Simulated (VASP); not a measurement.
These are r2SCAN meta-GGA, VASP's PBE PAW potentials (set 64) (plane waves; VASP) values and carry that method's errors.

Gaps are without spin-orbit coupling.

Problem. Order these relaxed crystals by band gap, smallest first: Zn3CdS4, P-43m (215); SiOs, P2_13 (198); SiO2, Pbcn (60); Se, R-3 (148).

Solution. SiOs, P2_13 (198) (0.62 eV), Se, R-3 (148) (1.75 eV), Zn3CdS4, P-43m (215) (2.32 eV), SiO2, Pbcn (60) (6.73 eV)
